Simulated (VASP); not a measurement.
# B26N27 (a cell with a defect) in VASP: single point with PBE

Aim: the single point of B26N27 (a cell with a defect) with PBE.

Program: VASP 6.6.1. These are calculated values, not measurements. Logs are shortened: lines on timing, memory, paths and dates and some standing lists are left out, and cuts for length are marked.

### Step 1. The cell of the first run

The cell holds a defect, 53 atoms: a = 7.669 Å, b = 7.669 Å, c = 7.669 Å, α = 60.00°, β = 60.00°, γ = 60.00°.

### Step 2. Single point, PBE

INCAR

```
SYSTEM = B26N27
PREC = Accurate
ENCUT = 520
EDIFF = 1E-6
ISMEAR = 0
SIGMA = 0.01
LREAL = Auto
LASPH = .True.
NELM = 80
ALGO = Normal
ISIF = 2
LWAVE = .False.
LCHARG = .False.
GGA = PE
NELECT = 216.0
NBANDS = 138
LUSENCCL = .False.
```

KPOINTS

```
regular mesh
0
Gamma
  2 2 2
  0 0 0
```

POSCAR

```
B26N27
1.0
    0.0000000000      5.4225000000     -5.4225000000
    5.4225000000      5.4225000000      0.0000000000
    5.4225000000      0.0000000000     -5.4225000000
B N
26 27
Direct
    0.3295006939      0.3312206993      0.3295006939
    0.3295006939      0.6764445795      0.3295006939
    0.0097779128      0.3312206993      0.3295006939
    0.0008816846      0.6675483513      0.3306882794
    0.0097779128     -0.0038326394      0.3295006939
    0.6645540327      0.6764445795      0.3295006939
    0.6645540327     -0.0038326394      0.3295006939
    0.6672192142      0.3338858808      0.3316756908
    0.3295006939      0.3312206993      0.0097779128
    0.3306882794      0.6675483513      0.0008816846
    0.3295006939     -0.0038326394      0.0097779128
    0.0008816846      0.6675483513      0.0008816846
    0.0008816846     -0.0026450539      0.0008816846
    0.0011180160      0.3322153173      0.0011180160
    0.6645540327     -0.0038326394      0.0097779128
    0.6655486506      0.3322153173      0.0011180160
    0.6655486506      0.6677846827      0.0011180160
    0.3295006939      0.6764445795      0.6645540327
    0.3295006939     -0.0038326394      0.6645540327
    0.3316756908      0.3338858808      0.6672192142
    0.0097779128     -0.0038326394      0.6645540327
    0.0011180160      0.3322153173      0.6655486506
    0.0011180160      0.6677846827      0.6655486506
    0.6672192142      0.3338858808      0.6672192142
    0.6655486506      0.6677846827      0.6655486506
    0.6672192142     -0.0016576425      0.6672192142
    0.2441277221      0.2676168336      0.2441277221
    0.2504276928      0.5829056406      0.2504276928
    0.2441277221      0.9107943888      0.2441277221
    0.9162389739      0.5829056406      0.2504276928
    0.9162389739      0.9170943594      0.2504276928
    0.9174734139      0.2500220357      0.2491491813
    0.6009501670      0.9107943888      0.2441277221
    0.5833553690      0.2500220357      0.2491491813
    0.5833553690      0.5841400806      0.2491491813
    0.2504276928      0.5829056406      0.9162389739
    0.2504276928      0.9170943594      0.9162389739
    0.2491491813      0.2500220357      0.9174734139
    0.9162389739      0.9170943594      0.9162389739
    0.9166648467      0.2500054598      0.9166648467
    0.9166648467      0.5833315134      0.9166648467
    0.5833553690      0.2500220357      0.9174734139
    0.5833387931      0.5833315134      0.9166648467
    0.5833553690      0.9158158480      0.9174734139
    0.2441277221      0.9107943888      0.6009501670
    0.2491491813      0.2500220357      0.5833553690
    0.2491491813      0.5841400806      0.5833553690
    0.9174734139      0.2500220357      0.5833553690
    0.9166648467      0.5833315134      0.5833387931
    0.9174734139      0.9158158480      0.5833553690
    0.5833553690      0.5841400806      0.5833553690
    0.5833553690      0.9158158480      0.5833553690
    0.5833333333      0.2500000000      0.5833333333
```

Potentials or basis: VASP PAW PBE potentials, release 64 (B, N).

On the command line:

```sh
cat potpaw_PBE.64/B/POTCAR potpaw_PBE.64/N/POTCAR > POTCAR
mpirun -np 1 vasp_std > vasp.out
```

OUTCAR:

```text
SYSTEM = B26N27
   PREC = Accurate
   ENCUT = 520
   EDIFF = 1E-6
   ISMEAR = 0
   LREAL = Auto
   LASPH = .True.
   NELM = 80
   ISIF = 2
   GGA = PE
   NELECT = 216.0

 ion  position               nearest neighbor table
   1  0.330  0.331  0.330-  27 1.47  28 1.58  34 1.59  46 1.59
   2  0.330  0.676  0.330-  29 1.47  28 1.58  35 1.59  47 1.59
   3  0.010  0.331  0.330-  27 1.47  30 1.58  48 1.59  32 1.59
   4  0.001  0.668  0.331-  30 1.56  31 1.56  28 1.56  49 1.58
   5  0.010  0.996  0.330-  29 1.47  31 1.58  32 1.59  50 1.59
   6  0.665  0.676  0.330-  33 1.47  30 1.58  51 1.59  35 1.59
[... 33 lines left out ...]
  40  0.917  0.250  0.917-  14 1.57  16 1.57  22 1.57  13 1.58
  41  0.917  0.583  0.917-  14 1.57  17 1.57  23 1.57  12 1.58
  42  0.583  0.250  0.917-  16 1.55  24 1.57   9 1.59  15 1.59
  43  0.583  0.583  0.917-  16 1.57  25 1.57  17 1.57  10 1.58
  44  0.583  0.916  0.917-  17 1.55  26 1.57  11 1.59  15 1.59
  45  0.244  0.911  0.601-  19 1.47  18 1.47  21 1.47
  46  0.249  0.250  0.583-  22 1.55  20 1.57  19 1.59   1 1.59
  47  0.249  0.584  0.583-  23 1.55  20 1.57   2 1.59  18 1.59
  48  0.917  0.250  0.583-  22 1.55  24 1.57   3 1.59  21 1.59
  49  0.917  0.583  0.583-  22 1.57  25 1.57  23 1.57   4 1.58
  50  0.917  0.916  0.583-  23 1.55  26 1.57   5 1.59  21 1.59
  51  0.583  0.584  0.583-  25 1.55  24 1.57   6 1.59  18 1.59
  52  0.583  0.916  0.583-  25 1.55  26 1.57   7 1.59  19 1.59
  53  0.583  0.250  0.583-   8 1.58  20 1.58  26 1.58  24 1.58

  LATTYP: Found a face centered cubic cell.
 ALAT       =    10.8450000000

  Lattice vectors:

 A1 = (   0.0000000000,   5.4225000000,  -5.4225000000)
 A2 = (   5.4225000000,   5.4225000000,   0.0000000000)
 A3 = (   5.4225000000,   0.0000000000,  -5.4225000000)

Analysis of symmetry for initial positions (statically):
=====================================================================
 Subroutine PRICEL returns:
 Original cell was already a primitive cell.

 Routine SETGRP: Setting up the symmetry group for a
 face centered cubic supercell.

 Subroutine GETGRP returns: Found 24 space group operations
 (whereof  6 operations were pure point group operations)
 out of a pool of 48 trial point group operations.

The static configuration has the point symmetry C_3v.
 The point group associated with its full space group is T_d .

Analysis of symmetry for dynamics (positions and initial velocities):
=====================================================================
 Subroutine PRICEL returns:
 Original cell was already a primitive cell.

 Routine SETGRP: Setting up the symmetry group for a
 face centered cubic supercell.

 Subroutine GETGRP returns: Found 24 space group operations
[... 194 lines left out ...]
   PSTRESS=    0.0 pullay stress
   NELECT =     216.0000    total number of electrons
   NUPDOWN=      -1.0000    fix difference up-down
   EMIN   =  10.00;   EMAX   =-10.00  energy-range for DOS
   EFERMI =   0.00;   METHOD = LEGACY
   ISMEAR =     0;   SIGMA  =   0.01  broadening in eV -4-tet -1-fermi 0-gaus
   EFERMI_NEDOS =   21; number of points for ismear=-14 and -15
   IALGO  =     38    algorithm
   IMIX   =      4    mixing-type and parameters
     AMIX     =   0.40;   BMIX     =  1.00
     AMIX_MAG =   1.60;   BMIX_MAG =  1.00
  volume/ion in A,a.u.               =       6.02        40.60
  Fermi-wavevector in a.u.,A,eV,Ry     =   1.437749  2.716952 28.124920  2.067123
  Thomas-Fermi vector in A             =   2.556793
   LORBIT       =      0    0 simple, 1 ext, 2 COOP (PROOUT), +10 PAW based schemes
   GGA     = PE    functional components
   LHFCALC =     F    Hartree Fock is set to
   AEXX    =    0.0000 exact exchange contribution
   IVDW    =     0    specifies the selected vdW correction
   LEPSILON=     F    determine dielectric tensor
   LRPA    =     F    only Hartree local field effects (RPA)
 non-spin polarized calculation
 Gauss-broadening in eV      SIGMA  =   0.01
  energy-cutoff  :      520.00
  volume of cell :      318.88
 maximum number of plane-waves:      8616
 NGX is ok and might be reduce to    60
   NGX = 29   NGY = 29   NGZ = 29

 number of electron     215.9999978 magnetization

 Free energy of the ion-electron system (eV)
  ---------------------------------------------------
  ext. energy  EPLUGINS =         0.00000000
  ---------------------------------------------------
  free energy    TOTEN  =      -431.59699855 eV

  energy without entropy =     -431.59699855  energy(sigma->0) =     -431.59699855

 E-fermi :   9.0036     XC(G=0): -12.7905

 val. band max:        8.9522152400   @ k =   0.0000   0.0000   0.0000
 cond. band min:      11.6130544673   @ k =   0.5000   0.5000   0.0000
 fundamental gap:      2.6608392274
 Fermi energy:         9.0036302749

 k-point     1 :       0.0000    0.0000    0.0000
  band No.  band energies     occupation
      1     -13.1832      2.00000
      2     -10.8078      2.00000
      3     -10.7443      2.00000
      4     -10.7443      2.00000
      5     -10.7443      2.00000
      6     -10.6235      2.00000
[... 358 lines left out ...]
    119      15.7235      0.00000
    120      15.7629      0.00000
 [bands above 120 left out]

------------------------ aborting loop because EDIFF is reached ----------------------------------------

  FORCE on cell =-STRESS in cart. coord.  units (eV):
  Direction    XX          YY          ZZ          XY          YZ          ZX
  --------------------------------------------------------------------------------------
  -------------------------------------------------------------------------------------
  Total       46.6092570     46.6092570     46.6092570     -0.0000000     -0.0000000      0.0000000
  in kB      234.1823094    234.1823094    234.1823094     -0.0000000     -0.0000000      0.0000000
  external PRESSURE =     234.1823094 kB  Pullay stress =       0.0000000 kB

 VOLUME and BASIS-vectors are now :
 -----------------------------------------------------------------------------
  energy-cutoff  :      520.00
  volume of cell :      318.88
      direct lattice vectors                 reciprocal lattice vectors
     0.000000000  5.422500000 -5.422500000    -0.092208391  0.092208391 -0.092208391
     5.422500000  5.422500000  0.000000000     0.092208391  0.092208391  0.092208391
     5.422500000  0.000000000 -5.422500000     0.092208391 -0.092208391 -0.092208391

 POSITION                                       TOTAL-FORCE (eV/Angst)
 -----------------------------------------------------------------------------------
      3.58276      3.58276     -3.57344        -0.010150     -0.010150     -0.015130
      5.45474      5.45474     -3.57344         0.010150      0.010150     -0.015130
      3.58276      1.84906     -1.83974        -0.010150     -0.015130     -0.010150
      5.41294      3.62456     -1.79794         0.001225     -0.001225     -0.001225
      7.18844      5.45474     -1.83974         0.015130      0.010150     -0.010150
      5.45474      7.27156     -5.39026         0.010150     -0.015130      0.010150
[... 45 lines left out ...]
      8.12926      8.12926     -6.32649         0.005392      0.005392      0.018348
      4.51875      4.51875     -6.32625         0.000000      0.000000      0.000000
 -----------------------------------------------------------------------------------
    total drift:                                0.000003      0.000002     -0.000002

  FREE ENERGIE OF THE ION-ELECTRON SYSTEM (eV)
  ---------------------------------------------------
  free  energy   TOTEN  =      -431.5969985483 eV

  energy  without entropy=     -431.5969985483  energy(sigma->0) =     -431.59699855
```

It took 50 s on 1 × NVIDIA H100 80GB with 1 thread of Intel Xeon Platinum 8481C at 2.70GHz (Sapphire Rapids), shared host; peak memory 1.4 GiB.

What came out:

```yaml
Free_energy: -431.5970 eV
Largest_force: 0.021 eV/Å
```

Forces in eV/Å, atoms in the order of the input:
```
B   -0.010 -0.010 -0.015
B    0.010  0.010 -0.015
B   -0.010 -0.015 -0.010
B    0.001 -0.001 -0.001
B    0.015  0.010 -0.010
B    0.010 -0.015  0.010
B    0.015 -0.010  0.010
B   -0.006  0.006  0.006
B   -0.015 -0.010 -0.010
B   -0.001  0.001 -0.001
B    0.010  0.015 -0.010
B   -0.001 -0.001  0.001
B    0.001  0.001  0.001
B    0.000  0.000 -0.007
B    0.010 -0.010  0.015
B    0.000 -0.007  0.000
B    0.007  0.000  0.000
B   -0.015  0.010  0.010
B   -0.010  0.015  0.010
B    0.006 -0.006  0.006
B   -0.010  0.010  0.015
B   -0.007  0.000  0.000
B    0.000  0.007  0.000
B    0.006  0.006 -0.006
B    0.000  0.000  0.007
B   -0.006 -0.006 -0.006
N   -0.006 -0.006 -0.006
N    0.000  0.000 -0.015
N    0.006  0.006 -0.006
N    0.000 -0.015  0.000
N    0.015  0.000  0.000
N    0.005 -0.005 -0.018
N    0.006 -0.006  0.006
N    0.005 -0.018 -0.005
N    0.018 -0.005 -0.005
N   -0.015  0.000  0.000
N    0.000  0.015  0.000
N   -0.005  0.005 -0.018
N    0.000  0.000  0.015
N   -0.003 -0.003 -0.003
N    0.003  0.003 -0.003
N   -0.005 -0.018  0.005
N    0.003 -0.003  0.003
N    0.018  0.005  0.005
N   -0.006  0.006  0.006
N   -0.018  0.005 -0.005
N   -0.005  0.018 -0.005
N   -0.018 -0.005  0.005
N   -0.003  0.003  0.003
N    0.005  0.018  0.005
N   -0.005 -0.005  0.018
N    0.005  0.005  0.018
N    0.000  0.000  0.000
```

Levels at points of the mesh, in eV from the Fermi level:
```
           k point  band 106  band 107  band 108  band 109  band 110  band 111
(0.00, 0.00, 0.00)     -0.05     -0.05     -0.05      3.60      3.60      3.96
(0.50, 0.00, 0.00)     -1.20     -0.09     -0.09      4.13      4.13      4.24
(0.50, 0.50, 0.00)     -1.50     -0.22     -0.22      2.61      5.71      5.73
```

Caveat: the k points lie up to 0.50 Å⁻¹ apart; the cell carries a net charge on a neutralising background, which shifts energy and pressure; the cell is charged against a uniform background, so pressure and absolute levels hang on convention.
